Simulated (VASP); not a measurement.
# NaLuBeH3Ir (an interface model) in VASP: single point with LDA

Aim: the single point of NaLuBeH3Ir (an interface model) with LDA.

Everything below comes from runs of VASP 6.6.1. Logs are shortened: lines on timing, memory, paths and dates and some standing lists are left out, and cuts for length are marked.

**1. The structure**

The cell holds a interface, 7 atoms: a = 3.418 Å, b = 3.510 Å, c = 6.159 Å, α = 91.65°, β = 90.39°, γ = 87.15°.

The cell was built by a generator and needn't be a form met in nature.

**2. Single point, LDA**

Input file INCAR:

```
PREC = Accurate ; ENCUT = 520
EDIFF = 1E-6 ; ISMEAR = -1
SIGMA = 0.0209 ; LREAL = F
LASPH = T ; NELM = 100
ALGO = Fast ; ISIF = 2
LWAVE = F ; LCHARG = F
GGA = CA ; NBANDS = 32
```

Input file KPOINTS:

```
regular mesh
0
Gamma
  5 5 3
```

Input file POSCAR:

```
NaLuBeH3Ir
1.0
    3.4171890000      0.0859660000     -0.0112970000
    0.0859660000      3.5080840000     -0.0507380000
   -0.0195330000     -0.0877280000      6.1580960000
Lu Ir Na Be H
1 1 1 1 3
Direct
    0.2355690000      0.2022050000      0.2104610000
    0.7097850000      0.7112160000      0.2286890000
    0.8393240000      0.4666840000      0.6094150000
    0.2558090000      0.9724780000      0.8533050000
    0.3432030000      0.9936720000      0.6070050000
    0.8013260000      0.0477060000      0.8544240000
    0.2814520000      0.4542000000      0.8687380000
```

Potentials or basis: VASP PAW PBE potentials, release 64 (Lu, Ir, Na_pv, Be, H).

On the command line:

```bash
$ cat potpaw_PBE.64/Lu/POTCAR potpaw_PBE.64/Ir/POTCAR potpaw_PBE.64/Na_pv/POTCAR potpaw_PBE.64/Be/POTCAR potpaw_PBE.64/H/POTCAR > POTCAR
$ mpirun -np 1 vasp_std > vasp.out
```

OUTCAR:

```text
PREC = Accurate
   ENCUT = 520
   EDIFF = 1E-6
   ISMEAR = -1
   LREAL = F
   LASPH = T
   NELM = 100
   ISIF = 2
   GGA = CA

 ion  position               nearest neighbor table
   1  0.236  0.202  0.210-   2 2.31   7 2.32   4 2.32   2 2.47   2 2.47   2 2.56   3 2.92
   2  0.710  0.711  0.229-   1 2.31   1 2.47   1 2.47   3 2.55   1 2.56
   3  0.839  0.467  0.609-   2 2.55   1 2.92
   4  0.256  0.972  0.853-   5 1.55   6 1.56   1 2.32
   5  0.343  0.994  0.607-   4 1.55
   6  0.801  0.048  0.854-   4 1.56
   7  0.281  0.454  0.869-   1 2.32

  LATTYP: Found a triclinic cell.
 ALAT       =     4.7759285876
 B/A-ratio  =     0.7348317437
 C/A-ratio  =     1.4705691127
 COS(alpha) =     0.0010538055
 COS(beta)  =     0.3448360955
 COS(gamma) =     0.6992786012

  Lattice vectors:

 A1 = (  -3.3312230000,   3.4221180000,  -0.0394410000)
 A2 = (   0.0859660000,   3.5080840000,  -0.0507380000)
 A3 = (  -3.3976560000,   0.0017620000,  -6.1467990000)

Analysis of symmetry for initial positions (statically):
=====================================================================
 Subroutine PRICEL returns:
 Original cell was already a primitive cell.

 Routine SETGRP: Setting up the symmetry group for a
 triclinic supercell.

 Subroutine GETGRP returns: Found  1 space group operations
 (whereof  1 operations were pure point group operations)
 out of a pool of  2 trial point group operations.

The static configuration has the point symmetry C_1 .

Analysis of symmetry for dynamics (positions and initial velocities):
=====================================================================
 Subroutine PRICEL returns:
 Original cell was already a primitive cell.

 Routine SETGRP: Setting up the symmetry group for a
 triclinic supercell.

 Subroutine GETGRP returns: Found  1 space group operations
 (whereof  1 operations were pure point group operations)
 out of a pool of  2 trial point group operations.

The dynamic configuration has the point symmetry C_1 .

 Subroutine INISYM returns: Found  1 space group operations
 (whereof  1 operations are pure point group operations),
 and found     1 'primitive' translations

----------------------------------------------------------------------------------------

                                     Primitive cell

  volume of cell :      73.7606

  direct lattice vectors                    reciprocal lattice vectors
     3.417189000  0.085966000 -0.011297000     0.292821138 -0.007163658  0.000826753
     0.085966000  3.508084000 -0.050738000    -0.007163658  0.285289887  0.004041506
    -0.019533000 -0.087728000  6.158096000     0.000478156  0.002337429  0.162422671

  length of vectors
     3.418288817  3.509503932  6.158751829     0.292909918  0.285408429  0.162440192

  position of ions in fractional coordinates (direct lattice)
     0.235569000  0.202205000  0.210461000
     0.709785000  0.711216000  0.228689000
     0.839324000  0.466684000  0.609415000
     0.255809000  0.972478000  0.853305000
     0.343203000  0.993672000  0.607005000
     0.801326000  0.047706000  0.854424000
     0.281452000  0.454200000  0.868738000

  ion indices of the primitive-cell ions
   primitive index   ion index
                 1           1
                 2           2
                 3           3
                 4           4
                 5           5
                 6           6
                 7           7

----------------------------------------------------------------------------------------

 KPOINTS: regular mesh

Automatic generation of k-mesh.
 Grid dimensions read from file:
 generate k-points for:    5    5    3

 Generating k-lattice:

  Cartesian coordinates                     Fractional coordinates (reciprocal lattice)
     0.058564228 -0.001432732  0.000165351     0.200000000 -0.000000000  0.000000000
    -0.001432732  0.057057977  0.000808301    -0.000000000  0.200000000  0.000000000
     0.000159385  0.000779143  0.054140890     0.000000000  0.000000000  0.333333333

  Length of vectors
     0.058581984  0.057081686  0.054146731

  Shift w.r.t. Gamma in fractional coordinates (k-lattice)
     0.000000000  0.000000000  0.000000000

 Subroutine IBZKPT returns following result:
 ===========================================

 Found     38 irreducible k-points:

 Following reciprocal coordinates:
            Coordinates               Weight
  0.000000  0.000000  0.000000      1.000000
  0.200000  0.000000  0.000000      2.000000
  0.400000 -0.000000  0.000000      2.000000
 -0.000000  0.200000  0.000000      2.000000
  0.200000  0.200000  0.000000      2.000000
  0.400000  0.200000  0.000000      2.000000
[... 16 lines left out ...]
 -0.200000  0.200000  0.333333      2.000000
 -0.000000  0.400000  0.333333      2.000000
 [... further k-points ...]
   k-points           NKPTS =     38   k-points in BZ     NKDIM =     38   number of bands    NBANDS=     32
   number of dos      NEDOS =    301   number of ions     NIONS =      7
   total plane-waves  NPLWV =  37632
   dimension x,y,z NGX =    28 NGY =   28 NGZ =   48
   dimension x,y,z NGXF=    56 NGYF=   56 NGZF=   96
   ions per type =               1   1   1   1   3
   NGX,Y,Z   is equivalent  to a cutoff of  13.62, 13.26, 12.96 a.u.
   NGXF,Y,Z  is equivalent  to a cutoff of  27.24, 26.53, 25.91 a.u.
 SYSTEM =  unknown system
   PREC   = accura    normal or accurate (medium, high low for compatibility)
   ISTART =      0    job   : 0-new  1-cont  2-samecut
   ICHARG =      2    charge: 1-file 2-atom 10-const
   ISPIN  =      1    spin polarized calculation?
   LNONCOLLINEAR =      F non collinear calculations
   LSORBIT =      F    spin-orbit coupling
   LASPH  =      T    aspherical Exc in radial PAW
   ENCUT  =  520.0 eV  38.22 Ry    6.18 a.u.   6.36  6.53 11.45*2*pi/ulx,y,z
   NELM   =    100;   NELMIN=  2; NELMDL= -5     # of ELM steps
   EDIFF  = 0.1E-05   stopping-criterion for ELM
   LREAL  =      F    real-space projection
   EDIFFG = 0.1E-04   stopping-criterion for IOM
   NSW    =      0    number of steps for IOM
   IBRION =     -1    ionic relax: 0-MD 1-quasi-New 2-CG
   NFREE  =      0    steps in history (QN), initial steepest desc. (CG)
   ISIF   =      2    stress and relaxation
   ISYM   =      2    0-nonsym 1-usesym 2-fastsym
   POTIM  = 0.5000    time-step for ionic-motion
   TEBEG  =    0.0;   TEEND  =   0.0 temperature during run
   PSTRESS=    0.0 pullay stress
   NELECT =      46.0000    total number of electrons
   NUPDOWN=      -1.0000    fix difference up-down
   EMIN   =  10.00;   EMAX   =-10.00  energy-range for DOS
   EFERMI =   0.00;   METHOD = LEGACY
   ISMEAR =    -1;   SIGMA  =   0.02  broadening in eV -4-tet -1-fermi 0-gaus
   EFERMI_NEDOS =   21; number of points for ismear=-14 and -15
   IALGO  =     68    algorithm
   IMIX   =      4    mixing-type and parameters
     AMIX     =   0.40;   BMIX     =  1.00
     AMIX_MAG =   1.60;   BMIX_MAG =  1.00
  volume/ion in A,a.u.               =      10.54        71.11
  Fermi-wavevector in a.u.,A,eV,Ry     =   1.398683  2.643127 26.617266  1.956314
  Thomas-Fermi vector in A             =   2.521817
   LORBIT       =      0    0 simple, 1 ext, 2 COOP (PROOUT), +10 PAW based schemes
   GGA     = CA    functional components
   LHFCALC =     F    Hartree Fock is set to
   AEXX    =    0.0000 exact exchange contribution
   IVDW    =     0    specifies the selected vdW correction
   LEPSILON=     F    determine dielectric tensor
   LRPA    =     F    only Hartree local field effects (RPA)
 non-spin polarized calculation
 RMM-DIIS sequential band-by-band and
  energy-cutoff  :      520.00
  volume of cell :       73.76
 maximum number of plane-waves:      2000
 NGX is ok and might be reduce to    28
   NGX = 13   NGY = 13   NGZ = 23

 number of electron      46.0000001 magnetization

 Free energy of the ion-electron system (eV)
  ---------------------------------------------------
  ext. energy  EPLUGINS =         0.00000000
  ---------------------------------------------------
  free energy    TOTEN  =       -28.32619158 eV

  energy without entropy =      -28.32618158  energy(sigma->0) =      -28.32618658

 E-fermi :   3.5973     XC(G=0): -11.2421

 val. band max:        3.4335009895   @ k =  -0.0000   0.0000   0.3333
 cond. band min:       3.7688270322   @ k =  -0.4000   0.4000   0.3333
 fundamental gap:      0.3353260426
 Fermi energy:         3.5973409046

 k-point     1 :       0.0000    0.0000    0.0000
  band No.  band energies     occupation
      1     -51.3508      2.00000
      2     -22.5283      2.00000
      3     -22.3116      2.00000
      4     -22.2039      2.00000
      5     -19.9369      2.00000
      6     -19.8693      2.00000
[... 24 lines left out ...]
     31      12.2733      0.00000
     32      12.8473      0.00000

 k-point     2 :       0.2000    0.0000    0.0000
  band No.  band energies     occupation
      1     -51.3397      2.00000
      2     -22.5563      2.00000
      3     -22.4389      2.00000
      4     -22.2899      2.00000
      5     -19.9368      2.00000
      6     -19.8877      2.00000
[... 24 lines left out ...]
     31      11.4189      0.00000
     32      12.3352      0.00000

 k-point     3 :       0.4000   -0.0000    0.0000
  band No.  band energies     occupation
      1     -51.3218      2.00000
      2     -22.7744      2.00000
      3     -22.5067      2.00000
      4     -22.3776      2.00000
      5     -19.9440      2.00000
      6     -19.9106      2.00000
[... 24 lines left out ...]
     31      10.6941      0.00000
     32      10.8414      0.00000

 k-point     4 :      -0.0000    0.2000    0.0000
  band No.  band energies     occupation
      1     -51.3407      2.00000
      2     -22.5691      2.00000
      3     -22.4139      2.00000
      4     -22.2744      2.00000
      5     -19.9350      2.00000
      6     -19.8707      2.00000
[... 24 lines left out ...]
     31      11.6073      0.00000
     32      12.1237      0.00000

 k-point     5 :       0.2000    0.2000    0.0000
  band No.  band energies     occupation
      1     -51.3389      2.00000
      2     -22.5330      2.00000
      3     -22.4208      2.00000
      4     -22.3661      2.00000
      5     -19.9355      2.00000
      6     -19.8854      2.00000
[... 584 lines left out ...]
     31      10.6098      0.00000
     32      11.4871      0.00000

 k-point    22 :      -0.4000    0.2000    0.3333
  band No.  band energies     occupation
      1     -51.3222      2.00000
      2     -22.7661      2.00000
      3     -22.4864      2.00000
      4     -22.3758      2.00000
      5     -19.9422      2.00000
      6     -19.9081      2.00000
[... 24 lines left out ...]
     31      10.4795      0.00000
     32      11.3434      0.00000

 k-point    23 :      -0.2000    0.2000    0.3333
  band No.  band energies     occupation
      1     -51.3304      2.00000
      2     -22.6877      2.00000
      3     -22.4648      2.00000
      4     -22.2976      2.00000
      5     -19.9365      2.00000
      6     -19.8858      2.00000
[... 24 lines left out ...]
     31      10.8140      0.00000
     32      11.6423      0.00000

 k-point    24 :      -0.0000    0.4000    0.3333
  band No.  band energies     occupation
      1     -51.3244      2.00000
      2     -22.7573      2.00000
      3     -22.4622      2.00000
      4     -22.3703      2.00000
      5     -19.9346      2.00000
      6     -19.8949      2.00000
[... 24 lines left out ...]
     31      10.3273      0.00000
     32      11.1517      0.00000

 [... further k-points ...]

------------------------ aborting loop because EDIFF is reached ----------------------------------------

  FORCE on cell =-STRESS in cart. coord.  units (eV):
  Direction    XX          YY          ZZ          XY          YZ          ZX
  --------------------------------------------------------------------------------------
  -------------------------------------------------------------------------------------
  Total       10.8817407     11.4526315      7.2022016     -3.8702918      5.4525661     -0.8657036
  in kB      236.3656873    248.7661854    156.4412690    -84.0678167    118.4368914    -18.8042191
  external PRESSURE =     213.8577139 kB  Pullay stress =       0.0000000 kB

 VOLUME and BASIS-vectors are now :
 -----------------------------------------------------------------------------
  energy-cutoff  :      520.00
  volume of cell :       73.76
      direct lattice vectors                 reciprocal lattice vectors
     3.417189000  0.085966000 -0.011297000     0.292821138 -0.007163658  0.000826753
     0.085966000  3.508084000 -0.050738000    -0.007163658  0.285289887  0.004041506
    -0.019533000 -0.087728000  6.158096000     0.000478156  0.002337429  0.162422671

 POSITION                                       TOTAL-FORCE (eV/Angst)
 -----------------------------------------------------------------------------------
      0.81826      0.71114      1.28312        -1.761107      2.139747      0.887063
      2.48214      2.53596      1.36418         1.391521     -0.323254     -1.347872
      2.89634      1.65586      3.71968        -0.358810      0.023074      1.423875
      0.94108      3.35867      5.20250         0.615961     -0.539298     -2.553426
      1.24635      3.46214      3.68370        -0.348525     -0.208238      0.550044
      2.72569      0.16129      5.25015         0.377964     -0.567238      0.557772
      0.98385      1.54135      5.32355         0.082996     -0.524794      0.482544
 -----------------------------------------------------------------------------------
    total drift:                               -0.000177      0.001056     -0.000530

  FREE ENERGIE OF THE ION-ELECTRON SYSTEM (eV)
  ---------------------------------------------------
  free  energy   TOTEN  =       -28.3261915838 eV

  energy  without entropy=      -28.3261815784  energy(sigma->0) =      -28.32618658
```

Wall time 1.7 min (1 thread of Intel Xeon 6975P-C (Granite Rapids), shared host); peak memory 0.26 GiB.

What came out:

```yaml
Free_energy: -28.3262 eV
Pressure: 21.4 GPa
Largest_force: 2.910 eV/Å
Band_gap_on_the_k_mesh: 0.34 eV, indirect (least direct gap 0.40 eV)
```

Forces on the atoms (eV/Å):
```
Lu  -1.761  2.140  0.887
Ir   1.392 -0.323 -1.348
Na  -0.359  0.023  1.424
Be   0.616 -0.539 -2.553
H   -0.349 -0.208  0.550
H    0.378 -0.567  0.558
H    0.083 -0.525  0.483
```

Stress tensor (GPa, compression positive):
```
23.64 -8.41 -1.88
-8.41 24.88 11.84
-1.88 11.84 15.64
```

Levels at points of the mesh, in eV from the valence-band top:
```
           k point  band 19  band 20  band 21  band 22  band 23  band 24  band 25  band 26  band 27  band 28
(0.00, 0.00, 0.00)    -3.87    -2.33    -1.84    -1.31    -0.15     1.81     3.26     3.83     5.30     5.86
```

Caveat: so large a pressure means that the cell lies far from this level's equilibrium, or that cutoff or potentials fall short; the potentials were made for another functional, which shifts forces and pressure; spin-orbit coupling is left out, which moves the levels of the heavy elements. LDA gaps usually lie below the measured ones, often by a third to a half.
